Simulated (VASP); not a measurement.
# CrSO4 (F-43m) in VASP: single point with PBEsol

Aim: the single point of CrSO4 with PBEsol.

All numbers are computed with VASP 6.6.1; they aren't measurements. Logs are shortened: lines on timing, memory, paths and dates and some standing lists are left out, and cuts for length are marked.

### 1 The cell of the first run

Symmetry: F-43m, No. 216, cubic system. Conventional cell: a = 7.089 Å, b = 7.089 Å, c = 7.089 Å, α = 90.00°, β = 90.00°, γ = 90.00°. Within 2.0 Å of S (site symmetry -43m) lie 4 O at 1.47 Å. Within 2.0 Å of O (site symmetry 3m) lie 1 S at 1.47 Å and 1 Cr at 1.60 Å. Cr (site symmetry -43m) has 4 O at 1.60 Å within 2.1 Å.

### 2 Single point, PBEsol

Contents of INCAR:

```
SYSTEM = CrSO4
PREC     = Accurate       ! precision mode
ENCUT    = 520            ! plane-wave cutoff, eV
EDIFF    = 1E-6           ! SCF threshold, eV
ISMEAR   = -1             ! smearing method
SIGMA    = 0.1            ! smearing width, eV
LREAL    = .FALSE.        ! projectors in reciprocal space
LASPH    = .TRUE.         ! aspherical terms in the spheres
NELM     = 100            ! most SCF steps
ALGO     = Normal         ! electronic algorithm
ISIF     = 2              ! what is computed and relaxed
LWAVE    = .FALSE.        ! write WAVECAR
LCHARG   = .FALSE.        ! write CHGCAR
GGA      = PS             ! functional
NBANDS   = 30             ! bands
```

Contents of KPOINTS:

```
regular mesh
0
G
  8 8 8
  0 0 0
```

Contents of POSCAR:

```
CrSO4
1.0
    0.0000000000      3.5446818500      3.5446818500
    3.5446818500      0.0000000000      3.5446818500
    3.5446818500      3.5446818500      0.0000000000
S O Cr
1 4 1
Direct
    0.0000000000      0.0000000000      0.0000000000
    0.8800000000      0.8800000000      0.8800000000
    0.8800000000      0.8800000000      0.3600000000
    0.3600000000      0.8800000000      0.8800000000
    0.8800000000      0.3600000000      0.8800000000
    0.7500000000      0.7500000000      0.7500000000
```

Potentials or basis: VASP PAW PBE potentials, release 64 (S, O, Cr_pv).

On the command line:

```console
> cat potpaw_PBE.64/S/POTCAR potpaw_PBE.64/O/POTCAR potpaw_PBE.64/Cr_pv/POTCAR > POTCAR
> mpirun -np 1 vasp_std > vasp.out
```

OUTCAR:

```text
SYSTEM = CrSO4
   PREC = Accurate
   ENCUT = 520
   EDIFF = 1E-6
   ISMEAR = -1
   LREAL = .FALSE.
   LASPH = .TRUE.
   NELM = 100
   ISIF = 2
   GGA = PS

 ion  position               nearest neighbor table
   1  0.000  0.000  0.000-   2 1.47   3 1.47   4 1.47   5 1.47
   2  0.880  0.880  0.880-   1 1.47   6 1.60
   3  0.880  0.880  0.360-   1 1.47   6 1.60
   4  0.360  0.880  0.880-   1 1.47   6 1.60
   5  0.880  0.360  0.880-   1 1.47   6 1.60
   6  0.750  0.750  0.750-   3 1.60   4 1.60   5 1.60   2 1.60

  LATTYP: Found a face centered cubic cell.
 ALAT       =     7.0893637000

  Lattice vectors:

 A1 = (   0.0000000000,   3.5446818500,   3.5446818500)
 A2 = (   3.5446818500,   0.0000000000,   3.5446818500)
 A3 = (   3.5446818500,   3.5446818500,   0.0000000000)

Analysis of symmetry for initial positions (statically):
=====================================================================
 Subroutine PRICEL returns:
 Original cell was already a primitive cell.

 Routine SETGRP: Setting up the symmetry group for a
 face centered cubic supercell.

 Subroutine GETGRP returns: Found 24 space group operations
 (whereof 24 operations were pure point group operations)
 out of a pool of 48 trial point group operations.

The static configuration has the point symmetry T_d .

Analysis of symmetry for dynamics (positions and initial velocities):
=====================================================================
 Subroutine PRICEL returns:
 Original cell was already a primitive cell.

 Routine SETGRP: Setting up the symmetry group for a
 face centered cubic supercell.

 Subroutine GETGRP returns: Found 24 space group operations
 (whereof 24 operations were pure point group operations)
 out of a pool of 48 trial point group operations.

The dynamic configuration has the point symmetry T_d .

 Subroutine INISYM returns: Found 24 space group operations
 (whereof 24 operations are pure point group operations),
 and found     1 'primitive' translations

----------------------------------------------------------------------------------------

                                     Primitive cell

  volume of cell :      89.0762

  direct lattice vectors                    reciprocal lattice vectors
     0.000000000  3.544681850  3.544681850    -0.141056383  0.141056383  0.141056383
     3.544681850  0.000000000  3.544681850     0.141056383 -0.141056383  0.141056383
     3.544681850  3.544681850  0.000000000     0.141056383  0.141056383 -0.141056383

  length of vectors
     5.012937147  5.012937147  5.012937147     0.244316822  0.244316822  0.244316822

  position of ions in fractional coordinates (direct lattice)
     0.000000000  0.000000000  0.000000000
     0.880000000  0.880000000  0.880000000
     0.880000000  0.880000000  0.360000000
     0.360000000  0.880000000  0.880000000
     0.880000000  0.360000000  0.880000000
     0.750000000  0.750000000  0.750000000

  ion indices of the primitive-cell ions
   primitive index   ion index
                 1           1
                 2           2
                 3           3
                 4           4
                 5           5
                 6           6

----------------------------------------------------------------------------------------

 KPOINTS: regular mesh

Automatic generation of k-mesh.
 Grid dimensions read from file:
 generate k-points for:    8    8    8

 Generating k-lattice:

  Cartesian coordinates                     Fractional coordinates (reciprocal lattice)
    -0.017632048  0.017632048  0.017632048     0.125000000  0.000000000  0.000000000
     0.017632048 -0.017632048  0.017632048     0.000000000  0.125000000  0.000000000
     0.017632048  0.017632048 -0.017632048     0.000000000  0.000000000  0.125000000

  Length of vectors
     0.030539603  0.030539603  0.030539603

  Shift w.r.t. Gamma in fractional coordinates (k-lattice)
     0.000000000  0.000000000  0.000000000

 Subroutine IBZKPT returns following result:
 ===========================================

 Found     29 irreducible k-points:

 Following reciprocal coordinates:
            Coordinates               Weight
  0.000000  0.000000  0.000000      1.000000
  0.125000  0.000000  0.000000      8.000000
  0.250000  0.000000  0.000000      8.000000
  0.375000  0.000000  0.000000      8.000000
  0.500000  0.000000  0.000000      4.000000
  0.125000  0.125000  0.000000      6.000000
[... 16 lines left out ...]
  0.500000  0.250000  0.125000     48.000000
 -0.375000  0.250000  0.125000     24.000000
 [... further k-points ...]
   k-points           NKPTS =     29   k-points in BZ     NKDIM =     29   number of bands    NBANDS=     30
   number of dos      NEDOS =    301   number of ions     NIONS =      6
   total plane-waves  NPLWV =  64000
   dimension x,y,z NGX =    40 NGY =   40 NGZ =   40
   dimension x,y,z NGXF=    80 NGYF=   80 NGZF=   80
   ions per type =               1   4   1
   NGX,Y,Z   is equivalent  to a cutoff of  13.27, 13.27, 13.27 a.u.
   NGXF,Y,Z  is equivalent  to a cutoff of  26.53, 26.53, 26.53 a.u.
 SYSTEM =  CrSO4
   PREC   = accura    normal or accurate (medium, high low for compatibility)
   ISTART =      0    job   : 0-new  1-cont  2-samecut
   ICHARG =      2    charge: 1-file 2-atom 10-const
   ISPIN  =      1    spin polarized calculation?
   LNONCOLLINEAR =      F non collinear calculations
   LSORBIT =      F    spin-orbit coupling
   LASPH  =      T    aspherical Exc in radial PAW
   ENCUT  =  520.0 eV  38.22 Ry    6.18 a.u.   9.32  9.32  9.32*2*pi/ulx,y,z
   NELM   =    100;   NELMIN=  2; NELMDL= -5     # of ELM steps
   EDIFF  = 0.1E-05   stopping-criterion for ELM
   LREAL  =      F    real-space projection
   EDIFFG = 0.1E-04   stopping-criterion for IOM
   NSW    =      0    number of steps for IOM
   IBRION =     -1    ionic relax: 0-MD 1-quasi-New 2-CG
   NFREE  =      0    steps in history (QN), initial steepest desc. (CG)
   ISIF   =      2    stress and relaxation
   ISYM   =      2    0-nonsym 1-usesym 2-fastsym
   POTIM  = 0.5000    time-step for ionic-motion
   TEBEG  =    0.0;   TEEND  =   0.0 temperature during run
   PSTRESS=    0.0 pullay stress
   NELECT =      42.0000    total number of electrons
   NUPDOWN=      -1.0000    fix difference up-down
   EMIN   =  10.00;   EMAX   =-10.00  energy-range for DOS
   EFERMI =   0.00;   METHOD = LEGACY
   ISMEAR =    -1;   SIGMA  =   0.10  broadening in eV -4-tet -1-fermi 0-gaus
   EFERMI_NEDOS =   21; number of points for ismear=-14 and -15
   IALGO  =     38    algorithm
   IMIX   =      4    mixing-type and parameters
     AMIX     =   0.40;   BMIX     =  1.00
     AMIX_MAG =   1.60;   BMIX_MAG =  1.00
  volume/ion in A,a.u.               =      14.85       100.19
  Fermi-wavevector in a.u.,A,eV,Ry     =   1.274199  2.407887 22.090197  1.623584
  Thomas-Fermi vector in A             =   2.406980
   LORBIT       =      0    0 simple, 1 ext, 2 COOP (PROOUT), +10 PAW based schemes
   GGA     = PS    functional components
   LHFCALC =     F    Hartree Fock is set to
   AEXX    =    0.0000 exact exchange contribution
   IVDW    =     0    specifies the selected vdW correction
   LEPSILON=     F    determine dielectric tensor
   LRPA    =     F    only Hartree local field effects (RPA)
 non-spin polarized calculation
  energy-cutoff  :      520.00
  volume of cell :       89.08
 maximum number of plane-waves:      2421
 NGX is ok and might be reduce to    40
   NGX = 19   NGY = 19   NGZ = 19

 number of electron      41.9999992 magnetization

 Free energy of the ion-electron system (eV)
  ---------------------------------------------------
  ext. energy  EPLUGINS =         0.00000000
  ---------------------------------------------------
  free energy    TOTEN  =       -36.28142320 eV

  energy without entropy =      -36.09833700  energy(sigma->0) =      -36.18988010

 E-fermi :   5.4205     XC(G=0):  -8.3744

 val. band max:        5.4177864108   @ k =   0.2500   0.1250   0.0000
 cond. band min:       5.4209106881   @ k =   0.3750   0.2500   0.0000
 fundamental gap:      0.0031242772
 Fermi energy:         5.4205290298

 k-point     1 :       0.0000    0.0000    0.0000
  band No.  band energies     occupation
      1     -39.0634      2.00000
      2     -39.0634      2.00000
      3     -39.0634      2.00000
      4     -23.2596      2.00000
      5     -19.0664      2.00000
      6     -19.0664      2.00000
[... 22 lines left out ...]
     29       9.5240      0.00000
     30      11.9188      0.00000

 k-point     2 :       0.1250    0.0000    0.0000
  band No.  band energies     occupation
      1     -39.0636      2.00000
      2     -39.0634      2.00000
      3     -39.0634      2.00000
      4     -23.2424      2.00000
      5     -19.1058      2.00000
      6     -19.0659      2.00000
[... 22 lines left out ...]
     29      10.1458      0.00000
     30      11.4771      0.00000

 k-point     3 :       0.2500    0.0000    0.0000
  band No.  band energies     occupation
      1     -39.0641      2.00000
      2     -39.0635      2.00000
      3     -39.0635      2.00000
      4     -23.2002      2.00000
      5     -19.2017      2.00000
      6     -19.0653      2.00000
[... 22 lines left out ...]
     29      10.3309      0.00000
     30      11.2398      0.00000

 k-point     4 :       0.3750    0.0000    0.0000
  band No.  band energies     occupation
      1     -39.0647      2.00000
      2     -39.0636      2.00000
      3     -39.0636      2.00000
      4     -23.1564      2.00000
      5     -19.2974      2.00000
      6     -19.0646      2.00000
[... 22 lines left out ...]
     29      10.1005      0.00000
     30      12.1094      0.00000

 k-point     5 :       0.5000    0.0000    0.0000
  band No.  band energies     occupation
      1     -39.0648      2.00000
      2     -39.0636      2.00000
      3     -39.0636      2.00000
      4     -23.1377      2.00000
      5     -19.3371      2.00000
      6     -19.0642      2.00000
[... 22 lines left out ...]
     29      10.2042      0.00000
     30      12.5406      0.00000
[... 526 lines left out ...]
     29      11.2530      0.00000
     30      11.3991      0.00000

 k-point    22 :       0.3750    0.2500    0.1250
  band No.  band energies     occupation
      1     -39.0644      2.00000
      2     -39.0637      2.00000
      3     -39.0636      2.00000
      4     -23.1676      2.00000
      5     -19.2728      2.00000
      6     -19.0649      2.00000
[... 22 lines left out ...]
     29      10.4823      0.00000
     30      11.4466      0.00000

 k-point    23 :       0.5000    0.2500    0.1250
  band No.  band energies     occupation
      1     -39.0647      2.00000
      2     -39.0638      2.00000
      3     -39.0637      2.00000
      4     -23.1315      2.00000
      5     -19.3496      2.00000
      6     -19.0648      2.00000
[... 22 lines left out ...]
     29      10.4108      0.00000
     30      11.7986      0.00000

 k-point    24 :      -0.3750    0.2500    0.1250
  band No.  band energies     occupation
      1     -39.0649      2.00000
      2     -39.0638      2.00000
      3     -39.0637      2.00000
      4     -23.1163      2.00000
      5     -19.3814      2.00000
      6     -19.0647      2.00000
[... 22 lines left out ...]
     29      10.4284      0.00000
     30      11.9009      0.00000

 [... further k-points ...]

------------------------ aborting loop because EDIFF is reached ----------------------------------------

  FORCE on cell =-STRESS in cart. coord.  units (eV):
  Direction    XX          YY          ZZ          XY          YZ          ZX
  --------------------------------------------------------------------------------------
  -------------------------------------------------------------------------------------
  Total       26.6352893     26.6352893     26.6352893      0.0000000      0.0000000      0.0000000
  in kB      479.0779922    479.0779922    479.0779922      0.0000000      0.0000000      0.0000000
  external PRESSURE =     479.0779922 kB  Pullay stress =       0.0000000 kB

 VOLUME and BASIS-vectors are now :
 -----------------------------------------------------------------------------
  energy-cutoff  :      520.00
  volume of cell :       89.08
      direct lattice vectors                 reciprocal lattice vectors
     0.000000000  3.544681850  3.544681850    -0.141056383  0.141056383  0.141056383
     3.544681850  0.000000000  3.544681850     0.141056383 -0.141056383  0.141056383
     3.544681850  3.544681850  0.000000000     0.141056383  0.141056383 -0.141056383

 POSITION                                       TOTAL-FORCE (eV/Angst)
 -----------------------------------------------------------------------------------
      0.00000      0.00000      0.00000        -0.000000     -0.000000     -0.000000
      6.23864      6.23864      6.23864         3.890221      3.890221      3.890221
      4.39541      4.39541      6.23864        -3.890221     -3.890221      3.890221
      6.23864      4.39541      4.39541         3.890221     -3.890221     -3.890221
      4.39541      6.23864      4.39541        -3.890221      3.890221     -3.890221
      5.31702      5.31702      5.31702        -0.000000     -0.000000     -0.000000
 -----------------------------------------------------------------------------------
    total drift:                               -0.000003     -0.000003     -0.000004

  FREE ENERGIE OF THE ION-ELECTRON SYSTEM (eV)
  ---------------------------------------------------
  free  energy   TOTEN  =       -36.2814231992 eV

  energy  without entropy=      -36.0983369999  energy(sigma->0) =      -36.18988010
```

It took 70 s on 1 thread of AMD EPYC 7R13 (Zen 3), shared host; peak memory 0.24 GiB.

Results:

- Free energy: -36.2814 eV
- Pressure: 47.9 GPa
- Largest force: 6.738 eV/Å
- Band gap on the k mesh: zero (band 21 reaches 5.70 eV, above the bottom of band 22 at 5.20 eV)

Forces in eV/Å, atoms in the order of the input:
```
S    0.000  0.000  0.000
O    3.890  3.890  3.890
O   -3.890 -3.890  3.890
O    3.890 -3.890 -3.890
O   -3.890  3.890 -3.890
Cr   0.000  0.000  0.000
```

Levels at points of the mesh, in eV from the Fermi level:
```tsv
k point	band 19	band 20	band 21	band 22	band 23	band 24
(0.00, 0.00, 0.00)	-6.24	-0.28	-0.28	0.12	1.30	1.30
(0.50, 0.00, 0.00)	-6.24	-0.91	-0.21	-0.21	1.52	1.52
(0.50, 0.50, 0.00)	-7.22	-1.08	-0.26	0.60	0.60	0.79
```

Caveat: the PAW data sets were made with another functional, which shifts forces and pressure a little; the run has no spin polarisation; semilocal functionals often make such compounds metallic where correlation or magnetic order opens a gap, which also shifts bond lengths.
